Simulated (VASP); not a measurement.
# TiCl2 (Fm-3m) in VASP: a series of runs

One crystal, TiCl2, is run at these levels: PBEsol+U; tasks: single point.

Everything below comes from runs of VASP 6.6.1. Logs are shortened: lines on timing, memory, paths and dates and some standing lists are left out, and cuts for length are marked.

## (1) The crystal as given

Symmetry: Fm-3m, No. 225, cubic system. The conventional cell has a = 6.117 Å, b = 6.117 Å, c = 6.117 Å, α = 90.00°, β = 90.00°, γ = 90.00°. Around Ti (site symmetry m-3m) lie 8 Cl at 2.65 Å. Around Cl (site symmetry -43m) lie 4 Ti at 2.65 Å.

The cell was built by a generator and needn't be a form met in nature.

## (2) Single point, PBEsol+U, collinear spin, typed start

File INCAR:

```
SYSTEM = TiCl2
ALGO = Normal
EDIFF = 1E-6
ENCUT = 520
GGA = PS
ISIF = 2
ISMEAR = 0
ISPIN = 2
LASPH = .TRUE.
LCHARG = .FALSE.
LDAU = .TRUE.
LDAUJ = 0 0
LDAUL = 2 -1
LDAUPRINT = 1
LDAUTYPE = 2
LDAUU = 2 0
LMAXMIX = 4
LORBIT = 11
LREAL = .FALSE.
LWAVE = .FALSE.
MAGMOM = 1 0 0
NBANDS = 24
NELM = 150
PREC = Accurate
SIGMA = 0.05
```

File KPOINTS:

```
k-points
0
G
  8 8 8
  0 0 0
```

File POSCAR:

```
TiCl2
1.0
    0.0000000000      3.0585208701      3.0585208701
    3.0585208701      0.0000000000      3.0585208701
    3.0585208701      3.0585208701      0.0000000000
Ti Cl
1 2
Direct
    0.0000000000      0.0000000000      0.0000000000
    0.2500000000      0.2500000000      0.2500000000
    0.7500000000      0.7500000000      0.7500000000
```

Potentials or basis: VASP PAW PBE potentials, release 64 (Ti_sv, Cl).

Run with:

```sh
> cat potpaw_PBE.64/Ti_sv/POTCAR potpaw_PBE.64/Cl/POTCAR > POTCAR
> mpirun -np 1 vasp_std > vasp.out
```

OUTCAR:

```text
SYSTEM = TiCl2
   EDIFF = 1E-6
   ENCUT = 520
   GGA = PS
   ISIF = 2
   ISMEAR = 0
   ISPIN = 2
   LASPH = .TRUE.
   LORBIT = 11
   LREAL = .FALSE.
   NELM = 150
   PREC = Accurate

 ion  position               nearest neighbor table
   1  0.000  0.000  0.000-   3 2.65   3 2.65   3 2.65   2 2.65   3 2.65   2 2.65   2 2.65   2 2.65

   2  0.250  0.250  0.250-   1 2.65   1 2.65   1 2.65   1 2.65
   3  0.750  0.750  0.750-   1 2.65   1 2.65   1 2.65   1 2.65

  LATTYP: Found a face centered cubic cell.
 ALAT       =     6.1170417402

  Lattice vectors:

 A1 = (   0.0000000000,   3.0585208701,   3.0585208701)
 A2 = (   3.0585208701,   0.0000000000,   3.0585208701)
 A3 = (   3.0585208701,   3.0585208701,   0.0000000000)

Analysis of symmetry for initial positions (statically):
=====================================================================
 Subroutine PRICEL returns:
 Original cell was already a primitive cell.

 Routine SETGRP: Setting up the symmetry group for a
 face centered cubic supercell.

 Subroutine GETGRP returns: Found 48 space group operations
[... 9 lines left out ...]

 Routine SETGRP: Setting up the symmetry group for a
 face centered cubic supercell.

 Subroutine GETGRP returns: Found 48 space group operations
 (whereof 48 operations were pure point group operations)
 out of a pool of 48 trial point group operations.

The dynamic configuration has the point symmetry O_h .

Analysis of structural, dynamic, and magnetic symmetry:
=====================================================================
 Subroutine PRICEL returns:
 Original cell was already a primitive cell.

 Routine SETGRP: Setting up the symmetry group for a
 face centered cubic supercell.

 Subroutine GETGRP returns: Found 48 space group operations
 (whereof 48 operations were pure point group operations)
 out of a pool of 48 trial point group operations.

The overall configuration has the point symmetry O_h .

 Subroutine INISYM returns: Found 48 space group operations
[... 5 lines left out ...]
                                     Primitive cell

  volume of cell :      57.2222

  direct lattice vectors                    reciprocal lattice vectors
     0.000000000  3.058520870  3.058520870    -0.163477714  0.163477714  0.163477714
     3.058520870  0.000000000  3.058520870     0.163477714 -0.163477714  0.163477714
     3.058520870  3.058520870  0.000000000     0.163477714  0.163477714 -0.163477714

  length of vectors
     4.325401695  4.325401695  4.325401695     0.283151707  0.283151707  0.283151707

  position of ions in fractional coordinates (direct lattice)
     0.000000000  0.000000000  0.000000000
     0.250000000  0.250000000  0.250000000
     0.750000000  0.750000000  0.750000000

  ion indices of the primitive-cell ions
   primitive index   ion index
                 1           1
                 2           2
                 3           3

----------------------------------------------------------------------------------------

 KPOINTS: k-points

Automatic generation of k-mesh.
 Grid dimensions read from file:
 generate k-points for:    8    8    8

 Generating k-lattice:

  Cartesian coordinates                     Fractional coordinates (reciprocal lattice)
    -0.020434714  0.020434714  0.020434714     0.125000000  0.000000000  0.000000000
     0.020434714 -0.020434714  0.020434714     0.000000000  0.125000000  0.000000000
     0.020434714  0.020434714 -0.020434714     0.000000000  0.000000000  0.125000000

  Length of vectors
     0.035393963  0.035393963  0.035393963

  Shift w.r.t. Gamma in fractional coordinates (k-lattice)
     0.000000000  0.000000000  0.000000000

 Subroutine IBZKPT returns following result:
 ===========================================

 Found     29 irreducible k-points:

 Following reciprocal coordinates:
            Coordinates               Weight
  0.000000  0.000000  0.000000      1.000000
  0.125000  0.000000  0.000000      8.000000
  0.250000  0.000000  0.000000      8.000000
  0.375000  0.000000  0.000000      8.000000
  0.500000  0.000000  0.000000      4.000000
  0.125000  0.125000  0.000000      6.000000
[... 16 lines left out ...]
  0.500000  0.250000  0.125000     48.000000
 -0.375000  0.250000  0.125000     24.000000
 [... further k-points ...]
   k-points           NKPTS =     29   k-points in BZ     NKDIM =     29   number of bands    NBANDS=     24
   number of dos      NEDOS =    301   number of ions     NIONS =      3
   total plane-waves  NPLWV =  32768
   dimension x,y,z NGX =    32 NGY =   32 NGZ =   32
   dimension x,y,z NGXF=    64 NGYF=   64 NGZF=   64
   ions per type =               1   2
   NGX,Y,Z   is equivalent  to a cutoff of  12.30, 12.30, 12.30 a.u.
   NGXF,Y,Z  is equivalent  to a cutoff of  24.60, 24.60, 24.60 a.u.
 SYSTEM =  TiCl2
   PREC   = accura    normal or accurate (medium, high low for compatibility)
   ISTART =      0    job   : 0-new  1-cont  2-samecut
   ICHARG =      2    charge: 1-file 2-atom 10-const
   ISPIN  =      2    spin polarized calculation?
   LNONCOLLINEAR =      F non collinear calculations
   LSORBIT =      F    spin-orbit coupling
   LASPH  =      T    aspherical Exc in radial PAW
   ENCUT  =  520.0 eV  38.22 Ry    6.18 a.u.   8.04  8.04  8.04*2*pi/ulx,y,z
   NELM   =    150;   NELMIN=  2; NELMDL= -5     # of ELM steps
   EDIFF  = 0.1E-05   stopping-criterion for ELM
   LREAL  =      F    real-space projection
   EDIFFG = 0.1E-04   stopping-criterion for IOM
   NSW    =      0    number of steps for IOM
   IBRION =     -1    ionic relax: 0-MD 1-quasi-New 2-CG
   NFREE  =      0    steps in history (QN), initial steepest desc. (CG)
   ISIF   =      2    stress and relaxation
   ISYM   =      2    0-nonsym 1-usesym 2-fastsym
   POTIM  = 0.5000    time-step for ionic-motion
   TEBEG  =    0.0;   TEEND  =   0.0 temperature during run
   PSTRESS=    0.0 pullay stress
   NELECT =      26.0000    total number of electrons
   NUPDOWN=      -1.0000    fix difference up-down
   EMIN   =  10.00;   EMAX   =-10.00  energy-range for DOS
   EFERMI =   0.00;   METHOD = LEGACY
   ISMEAR =     0;   SIGMA  =   0.05  broadening in eV -4-tet -1-fermi 0-gaus
   EFERMI_NEDOS =   21; number of points for ismear=-14 and -15
   IALGO  =     38    algorithm
   IMIX   =      4    mixing-type and parameters
     AMIX     =   0.40;   BMIX     =  1.00
     AMIX_MAG =   1.60;   BMIX_MAG =  1.00
  volume/ion in A,a.u.               =      19.07       128.72
  Fermi-wavevector in a.u.,A,eV,Ry     =   1.258571  2.378355 21.551653  1.584002
  Thomas-Fermi vector in A             =   2.392174
   LORBIT       =     11    0 simple, 1 ext, 2 COOP (PROOUT), +10 PAW based schemes
 LDA+U is selected, type is set to LDAUTYPE =  2
   angular momentum for each species LDAUL =     2   -1
   U (eV)           for each species LDAUU =   2.0  0.0
   J (eV)           for each species LDAUJ =   0.0  0.0
   GGA     = PS    functional components
   LHFCALC =     F    Hartree Fock is set to
   AEXX    =    0.0000 exact exchange contribution
   IVDW    =     0    specifies the selected vdW correction
   LEPSILON=     F    determine dielectric tensor
   LRPA    =     F    only Hartree local field effects (RPA)
 spin polarized calculation
 Gauss-broadening in eV      SIGMA  =   0.05
  energy-cutoff  :      520.00
  volume of cell :       57.22
 maximum number of plane-waves:      1572
   NGX = 17   NGY = 17   NGZ = 17

atom =   1  type =  1  l = 2

 onsite density matrix

spin component  1

  0.0791 -0.0000  0.0000 -0.0000  0.0000
 -0.0000  0.0791  0.0000  0.0000  0.0000
  0.0000  0.0000  0.7827  0.0000  0.0000
 -0.0000  0.0000  0.0000  0.0791 -0.0000
  0.0000  0.0000  0.0000 -0.0000  0.7827

spin component  2

  0.0544 -0.0000  0.0000 -0.0000  0.0000
 -0.0000  0.0544  0.0000  0.0000 -0.0000
  0.0000  0.0000  0.0083 -0.0000  0.0000
 -0.0000  0.0000 -0.0000  0.0544 -0.0000
  0.0000 -0.0000  0.0000 -0.0000  0.0083

 occupancies and eigenvectors

  o =  0.0083  v =  0.0000  0.0000  0.0000  0.0000  0.0000  0.0000  0.0000 -0.9999  0.0000  0.0105      0.0000  0.0000  0.0000  0.0000  0.0000  0.0000  0.0000  0.0000  0.0000  0.0000
  o =  0.0083  v =  0.0000  0.0000  0.0000  0.0000  0.0000 -0.0000 -0.0000  0.0105 -0.0000  0.9999      0.0000  0.0000  0.0000  0.0000  0.0000  0.0000  0.0000  0.0000  0.0000  0.0000
  o =  0.0544  v =  0.0000  0.0000  0.0000  0.0000  0.0000 -0.0029 -0.5564  0.0000 -0.8309 -0.0000      0.0000  0.0000  0.0000  0.0000  0.0000  0.0000  0.0000  0.0000  0.0000  0.0000
  o =  0.0544  v =  0.0000  0.0000  0.0000  0.0000  0.0000 -0.0018  0.8309 -0.0000 -0.5564  0.0000      0.0000  0.0000  0.0000  0.0000  0.0000  0.0000  0.0000  0.0000  0.0000  0.0000
  o =  0.0544  v =  0.0000  0.0000  0.0000  0.0000  0.0000 -1.0000  0.0001 -0.0000  0.0034 -0.0000      0.0000  0.0000  0.0000  0.0000  0.0000  0.0000  0.0000  0.0000  0.0000  0.0000
  o =  0.0791  v =  1.0000  0.0000  0.0000  0.0000  0.0000  0.0000  0.0000  0.0000  0.0000  0.0000      0.0000  0.0000  0.0000  0.0000  0.0000  0.0000  0.0000  0.0000  0.0000  0.0000
  o =  0.0791  v =  0.0000  0.1305  0.0000  0.9914  0.0000  0.0000  0.0000  0.0000  0.0000  0.0000      0.0000  0.0000  0.0000  0.0000  0.0000  0.0000  0.0000  0.0000  0.0000  0.0000
  o =  0.0791  v =  0.0000  0.9914  0.0000 -0.1305 -0.0000  0.0000  0.0000  0.0000  0.0000  0.0000      0.0000  0.0000  0.0000  0.0000  0.0000  0.0000  0.0000  0.0000  0.0000  0.0000
  o =  0.7827  v =  0.0000  0.0000 -0.6907  0.0000  0.7232  0.0000  0.0000  0.0000  0.0000  0.0000      0.0000  0.0000  0.0000  0.0000  0.0000  0.0000  0.0000  0.0000  0.0000  0.0000
  o =  0.7827  v =  0.0000  0.0000 -0.7232  0.0000 -0.6907  0.0000  0.0000  0.0000  0.0000  0.0000      0.0000  0.0000  0.0000  0.0000  0.0000  0.0000  0.0000  0.0000  0.0000  0.0000

 number of electron      25.9999994 magnetization       1.9999935

 Free energy of the ion-electron system (eV)
  ---------------------------------------------------
  ext. energy  EPLUGINS =         0.00000000
  ---------------------------------------------------
  free energy    TOTEN  =       -15.12515328 eV

  energy without entropy =      -15.12515328  energy(sigma->0) =      -15.12515328

 E-fermi :   6.5506     XC(G=0): -10.2027

 val. band max:        6.1644209184   @ k =  -0.2500   0.2500   0.0000
 cond. band min:       7.9156316035   @ k =   0.5000   0.5000   0.0000
 fundamental gap:      1.7512106851
 Fermi energy:         6.5505683521

 spin component 1

 k-point     1 :       0.0000    0.0000    0.0000
  band No.  band energies     occupation
      1     -50.9554      1.00000
      2     -27.3602      1.00000
      3     -27.3601      1.00000
      4     -27.3601      1.00000
      5     -11.3300      1.00000
      6      -8.9654      1.00000
[... 16 lines left out ...]
     23      14.4664      0.00000
     24      17.0946      0.00000

 k-point     2 :       0.1250    0.0000    0.0000
  band No.  band energies     occupation
      1     -50.9553      1.00000
      2     -27.3628      1.00000
      3     -27.3605      1.00000
      4     -27.3605      1.00000
      5     -11.2377      1.00000
      6      -9.0712      1.00000
[... 586 lines left out ...]
 k-point    24 :      -0.3750    0.2500    0.1250
  band No.  band energies     occupation
      1     -50.9546      1.00000
      2     -27.3756      1.00000
      3     -27.3675      1.00000
      4     -27.3638      1.00000
      5     -10.1634      1.00000
      6     -10.0923      1.00000
[... 16 lines left out ...]
     23      16.7239      0.00000
     24      16.7988      0.00000

 [... further k-points ...]

 spin component 2

 k-point     1 :       0.0000    0.0000    0.0000
  band No.  band energies     occupation
      1     -49.4142      1.00000
      2     -25.8161      1.00000
      3     -25.8161      1.00000
      4     -25.8161      1.00000
      5     -11.2900      1.00000
      6      -8.9925      1.00000
[... 16 lines left out ...]
     23      15.6280      0.00000
     24      17.7023      0.00000

 k-point     2 :       0.1250    0.0000    0.0000
  band No.  band energies     occupation
      1     -49.4141      1.00000
      2     -25.8192      1.00000
      3     -25.8165      1.00000
      4     -25.8165      1.00000
      5     -11.2000      1.00000
      6      -9.0953      1.00000
[... 586 lines left out ...]
 k-point    24 :      -0.3750    0.2500    0.1250
  band No.  band energies     occupation
      1     -49.4133      1.00000
      2     -25.8344      1.00000
      3     -25.8247      1.00000
      4     -25.8203      1.00000
      5     -10.1572      1.00000
      6     -10.0890      1.00000
[... 16 lines left out ...]
     23      17.0223      0.00000
     24      17.1540      0.00000

 [... further k-points ...]
[... 5 lines left out ...]
  --------------------------------------------------------------------------------------
  -------------------------------------------------------------------------------------
  Total        1.0417784      1.0417784      1.0417784      0.0000000     -0.0000000      0.0000000
  in kB       29.1690045     29.1690045     29.1690045      0.0000000     -0.0000000      0.0000000
  external PRESSURE =      29.1690045 kB  Pullay stress =       0.0000000 kB

 VOLUME and BASIS-vectors are now :
 -----------------------------------------------------------------------------
  energy-cutoff  :      520.00
  volume of cell :       57.22
      direct lattice vectors                 reciprocal lattice vectors
     0.000000000  3.058520870  3.058520870    -0.163477714  0.163477714  0.163477714
     3.058520870  0.000000000  3.058520870     0.163477714 -0.163477714  0.163477714
     3.058520870  3.058520870  0.000000000     0.163477714  0.163477714 -0.163477714

 POSITION                                       TOTAL-FORCE (eV/Angst)
 -----------------------------------------------------------------------------------
      0.00000      0.00000      0.00000         0.000000      0.000000     -0.000000
      1.52926      1.52926      1.52926         0.000000      0.000000      0.000000
      4.58778      4.58778      4.58778        -0.000000     -0.000000     -0.000000
 -----------------------------------------------------------------------------------
    total drift:                                0.000000     -0.000000      0.000000

  FREE ENERGIE OF THE ION-ELECTRON SYSTEM (eV)
  ---------------------------------------------------
  free  energy   TOTEN  =       -15.1251532808 eV

  energy  without entropy=      -15.1251532808  energy(sigma->0) =      -15.12515328

 total charge

# of ion       s       p       d       tot
------------------------------------------
    1        2.102   6.044   1.965  10.111
    2        1.589   3.547   0.000   5.136
    3        1.589   3.547   0.000   5.136
--------------------------------------------------
tot          5.281  13.137   1.965  20.383

 magnetization (x)

# of ion       s       p       d       tot
------------------------------------------
    1        0.019   0.014   1.613   1.646
    2       -0.002  -0.032   0.000  -0.034
    3       -0.002  -0.032   0.000  -0.034
--------------------------------------------------
tot          0.015  -0.051   1.613   1.577
```

It took 50 s on 1 thread of AMD EPYC 9R45 (Zen 5), shared host; peak memory 0.2 GiB.

What came out:

- Free energy: -15.1252 eV
- Pressure: 2.9 GPa
- Band gap on the k mesh: 1.75 eV, indirect (least direct gap 1.79 eV)
- Net moment: 2.00 μB per cell
- Site moments: Ti +1.65; Cl -0.03 μB
- Valence electrons inside the program's atomic spheres: Ti 10.11; Cl 5.14

Eigenvalues of the final occupation matrices:
```csv
site,spin,trace,eigenvalues
site 1 d,1,1.80,0.08 0.08 0.08 0.78 0.78
site 1 d,2,0.18,0.01 0.01 0.05 0.05 0.05
```

Caveat: the PAW data sets were made with another functional, which shifts forces and pressure a little.

## (3) Single point, PBEsol+U, collinear spin, typed start

File INCAR:

```
  ALGO = Normal
  EDIFF = 1E-6
  ENCUT = 520
  GGA = PS
  ISIF = 2
  ISMEAR = 0
  ISPIN = 2
  LASPH = True
  LCHARG = False
  LDAU = True
  LDAUJ = 0 0
  LDAUL = 2 -1
  LDAUPRINT = 1
  LDAUTYPE = 2
  LDAUU = 4 0
  LMAXMIX = 4
  LORBIT = 11
  LREAL = False
  LWAVE = False
  MAGMOM = 1 0 0
  NBANDS = 24
  NELM = 150
  PREC = Accurate
  SIGMA = 0.05
```

File KPOINTS:

```
k-points
0
Gamma
  8 8 8
```

POSCAR is that of step 2.

Potentials or basis: VASP PAW PBE potentials, release 64 (Ti_sv, Cl).

Run with:

```sh
> cat potpaw_PBE.64/Ti_sv/POTCAR potpaw_PBE.64/Cl/POTCAR > POTCAR
> mpirun -np 1 vasp_std > vasp.out
```

It took 47 s on 1 thread of AMD EPYC 9R45 (Zen 5), shared host; peak memory 0.2 GiB.

It converged, with:

```yaml
Free_energy: -14.4482 eV
Pressure: 5.5 GPa
Band_gap_on_the_k_mesh: 2.61 eV, indirect (least direct gap 2.71 eV)
Net_moment: 2.00 μB per cell
Site_moments: Ti +1.68; Cl -0.03 μB
Valence_electrons_inside_the_program's_atomic_spheres: Ti 10.10; Cl 5.15
```

Levels at points of the mesh, in eV from the valence-band top:
Spin up:
| k point | band 12 | band 13 | band 14 | band 15 | band 16 | band 17 |
| --- | --- | --- | --- | --- | --- | --- |
| (0.00, 0.00, 0.00) | -2.39 | -0.57 | -0.57 | 3.60 | 4.71 | 4.71 |
| (0.50, 0.00, 0.00) | -3.98 | -0.05 | -0.05 | 3.34 | 4.11 | 4.11 |
| (0.50, 0.50, 0.00) | -1.46 | -0.43 | -0.10 | 3.32 | 3.76 | 3.76 |
Spin down:
| k point | band 10 | band 11 | band 12 | band 13 | band 14 | band 15 |
| --- | --- | --- | --- | --- | --- | --- |
| (0.00, 0.00, 0.00) | -2.37 | -2.37 | -2.37 | 3.54 | 3.54 | 4.22 |
| (0.50, 0.00, 0.00) | -4.18 | -3.92 | -3.92 | 3.97 | 3.97 | 4.31 |
| (0.50, 0.50, 0.00) | -2.27 | -2.27 | -1.47 | 2.61 | 4.25 | 4.63 |

Eigenvalues of the final occupation matrices:
```tsv
site	spin	trace	eigenvalues
site 1 d	1	1.82	0.06 0.06 0.06 0.81 0.81
site 1 d	2	0.15	0.01 0.01 0.05 0.05 0.05
```

Caveat: the PAW data sets were made with another functional, which shifts forces and pressure a little. A k mesh can miss the band edges.
